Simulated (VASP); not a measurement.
Output of a VASP run:

OSZICAR:
```
...
DAV:   6    -0.149527581120E+02    0.16306E-05   -0.13027E-06  5925   0.157E-02    0.125E-02
DAV:   7    -0.149527576233E+02    0.48876E-06   -0.95205E-07  5370   0.121E-02
   7 F= -.14952758E+02 E0= -.14952422E+02  d E =-.131037E-02  mag=     3.2498
       N       E                     dE             d eps       ncg     rms          rms(c)
DAV:   1    -0.149527617521E+02   -0.36400E-05   -0.21853E-04  9338   0.123E-01    0.129E-02
DAV:   2    -0.149527598775E+02    0.18746E-05   -0.77967E-06 10788   0.667E-02    0.129E-02
DAV:   3    -0.149527588187E+02    0.10588E-05   -0.49795E-06  8715   0.616E-02    0.741E-03
DAV:   4    -0.149527581434E+02    0.67525E-06   -0.92718E-07  4383   0.161E-02
   8 F= -.14952758E+02 E0= -.14952422E+02  d E =-.131089E-02  mag=     3.2501
       N       E                     dE             d eps       ncg     rms          rms(c)
DAV:   1    -0.149528304733E+02   -0.71655E-04   -0.51230E-03  9338   0.595E-01    0.624E-02
DAV:   2    -0.149527859922E+02    0.44481E-04   -0.17690E-04 11737   0.315E-01    0.614E-02
DAV:   3    -0.149527609759E+02    0.25016E-04   -0.11812E-04 10789   0.297E-01    0.362E-02
DAV:   4    -0.149527455650E+02    0.15411E-04   -0.25545E-05 11370   0.799E-02    0.116E-02
DAV:   5    -0.149527454563E+02    0.10868E-06   -0.12409E-06  5116   0.194E-02
   9 F= -.14952745E+02 E0= -.14952404E+02  d E =-.129821E-02  mag=     3.2516
       N       E                     dE             d eps       ncg     rms          rms(c)
DAV:   1    -0.149528119464E+02   -0.66381E-04   -0.33018E-03  9324   0.478E-01    0.497E-02
DAV:   2    -0.149527834349E+02    0.28512E-04   -0.11069E-04 11843   0.247E-01    0.482E-02
DAV:   3    -0.149527675332E+02    0.15902E-04   -0.74619E-05 10811   0.236E-01    0.292E-02
DAV:   4    -0.149527577344E+02    0.97988E-05   -0.16495E-05 11337   0.654E-02    0.920E-03
DAV:   5    -0.149527576452E+02    0.89176E-07   -0.79696E-07  4522   0.155E-02
  10 F= -.14952758E+02 E0= -.14952420E+02  d E =-.131039E-02  mag=     3.2504
       N       E                     dE             d eps       ncg     rms          rms(c)
DAV:   1    -0.149540235687E+02   -0.12658E-02   -0.18950E-02  8463   0.192E+00    0.277E-01
DAV:   2    -0.149527635384E+02    0.12600E-02   -0.41438E-03  9303   0.809E-01    0.155E-01
DAV:   3    -0.149527844647E+02   -0.20926E-04   -0.41123E-04 11596   0.501E-01    0.769E-02
DAV:   4    -0.149527459765E+02    0.38488E-04   -0.23068E-04 10420   0.420E-01    0.610E-02
DAV:   5    -0.149527352654E+02    0.10711E-04   -0.14600E-05 12015   0.934E-02    0.221E-02
DAV:   6    -0.149527312833E+02    0.39821E-05   -0.67483E-06 11105   0.308E-02    0.426E-03
DAV:   7    -0.149527313913E+02   -0.10800E-06   -0.37505E-07  4327   0.120E-02
  11 F= -.14952731E+02 E0= -.14952379E+02  d E =0.262539E-04  mag=     3.2533
       N       E                     dE             d eps       ncg     rms          rms(c)
DAV:   1    -0.149533210251E+02   -0.58974E-03   -0.80837E-03  8463   0.125E+00    0.182E-01
DAV:   2    -0.149527811542E+02    0.53987E-03   -0.17800E-03  9310   0.530E-01    0.101E-01
DAV:   3    -0.149527915444E+02   -0.10390E-04   -0.17233E-04 11620   0.322E-01    0.497E-02
DAV:   4    -0.149527758460E+02    0.15698E-04   -0.96721E-05 10420   0.273E-01    0.396E-02
DAV:   5    -0.149527719720E+02    0.38740E-05   -0.60352E-06 10151   0.615E-02    0.141E-02
DAV:   6    -0.149527716493E+02    0.32273E-06   -0.32331E-06  9601   0.204E-02
  12 F= -.14952772E+02 E0= -.14952429E+02  d E =-.140041E-04  mag=     3.2514
```

OUTCAR:
```
------------------------ aborting loop because EDIFF is reached ----------------------------------------
  FORCE on cell =-STRESS in cart. coord.  units (eV):
  Direction    XX          YY          ZZ          XY          YZ          ZX
  --------------------------------------------------------------------------------------
  Total        0.0003982      0.0003982      0.0046786      0.0000000      0.0000000     -0.0000000
  in kB        0.0242302      0.0242302      0.2846794      0.0000000      0.0000000     -0.0000000
  external PRESSURE =       0.1110466 kB  Pullay stress =       0.0000000 kB
  volume of cell :       26.33
      direct lattice vectors                 reciprocal lattice vectors
     2.665197369  0.000000000  0.000000000     0.375206734  0.000000000 -0.000000000
     0.000000000  2.665197369  0.000000000    -0.000000000  0.375206734 -0.000000000
     0.000000000  0.000000000  3.706895472    -0.000000000 -0.000000000  0.269767520
 POSITION                                       TOTAL-FORCE (eV/Angst)
 -----------------------------------------------------------------------------------
      0.00000      0.00000      0.00000         0.000000      0.000000      0.000000
      1.33260      1.33260      1.85345        -0.000000     -0.000000      0.000000
 -----------------------------------------------------------------------------------
    total drift:                                0.000000     -0.000000     -0.000000
  FREE ENERGIE OF THE ION-ELECTRON SYSTEM (eV)
  ---------------------------------------------------
  free  energy   TOTEN  =       -14.9527716493 eV

  energy  without entropy=      -14.9517440297  energy(sigma->0) =      -14.95242911

 total charge

# of ion       s       p       d       tot
------------------------------------------
    1        0.440   0.442   6.128   7.010
    2        0.560   0.626   8.492   9.677
--------------------------------------------------
tot          1.000   1.067  14.620  16.688

 magnetization (x)

# of ion       s       p       d       tot
------------------------------------------
    1        0.003  -0.011   2.902   2.894
    2       -0.029  -0.067   0.417   0.321
--------------------------------------------------
tot         -0.026  -0.078   3.318   3.214

 reached required accuracy - stopping structural energy minimisation
```
(Selected blocks of OUTCAR.)

### POSCAR
```
FePd
1
    2.7200000000     0.0000000000     0.0000000000
    0.0000000000     2.7200000000     0.0000000000
    0.0000000000     0.0000000000     3.7200000000
Fe Pd
1 1
Direct
  0.0000000000   0.0000000000   0.0000000000
  0.5000000000   0.5000000000   0.5000000000
```

Problem. Write an INCAR and KPOINTS that could have produced this output.

Solution. This is not unique; one that fits is the input of the run itself, PBEsol GGA, plane waves, VASP's PBE PAW potentials (set 64).

### KPOINTS
```
Automatic mesh
0
G
 12 12 9
0 0 0
```

INCAR:
```
# general
SYSTEM =FePd
PREC   =Accurate
ENCUT  =400
LREAL  =.FALSE.
LASPH  =.TRUE.

# electronic loop
EDIFF  =1E-6
NELM   =100
ALGO   =Normal
LMAXMIX=4

# smearing
ISMEAR =1
SIGMA  =0.1

# functional
GGA    =PS

# spin
ISPIN  =2
MAGMOM =3.0 0.0

# ions
IBRION =2
NSW    =60
ISIF   =3
EDIFFG =-0.01

# output
LWAVE  =.FALSE.
LCHARG =.FALSE.
LORBIT =10
```

POTCAR, in this order: Fe Pd (PBE.64 set). Program: vasp_std.

Energy and stress use the plane-wave basis of the starting cell.

The compound is FePd in the L1_0 structure. This run relaxes it. Symmetry was kept, so distortions that lower it aren't found.
